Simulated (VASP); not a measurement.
A run of VASP 6.6.1:

INCAR

```
SYSTEM = BPF2
ALGO = Normal
DIPOL = 0.5 0.5 0.498
EDIFF = 1E-6
ENCUT = 520
GGA = PE
IDIPOL = 3
ISIF = 2
ISMEAR = 0
IVDW = 12
LASPH = .TRUE.
LCHARG = .FALSE.
LDIPOL = .TRUE.
LREAL = .FALSE.
LWAVE = .FALSE.
NBANDS = 19
NELM = 100
PREC = Accurate
SIGMA = 0.1
```

Contents of KPOINTS:

```
k-points
0
G
  9 9 1
  0 0 0
```

The input POSCAR:

```
BPF2
1.0
    3.2795672640      0.0000000000      0.0000000000
   -1.6397836320      2.8401885641      0.0000000000
    0.0000000000      0.0000000000     32.0000000000
B P F
1 1 2
Direct
    0.3333333333      0.6666666667      0.5097201517
    0.6666666667      0.3333333333      0.4901146376
    0.3333333333      0.6666666667      0.5530264581
    0.6666666667      0.3333333333      0.4399512526
```

Potentials or basis: VASP PAW PBE potentials, release 64 (B, P, F).

Launch:

```sh
$ cat potpaw_PBE.64/B/POTCAR potpaw_PBE.64/P/POTCAR potpaw_PBE.64/F/POTCAR > POTCAR
$ mpirun -np 1 vasp_std > vasp.out
```

Hardware: 1 thread of Intel(R) Xeon(R) 6975P-C (Granite Rapids), on a shared host.

Problem. How long does it take, and how much memory?

Solution. It took 39 s on 1 thread of Intel(R) Xeon(R) 6975P-C (Granite Rapids), on a shared host, peak memory 0.41 GiB. Counts: scf iterations 22, k points 12.
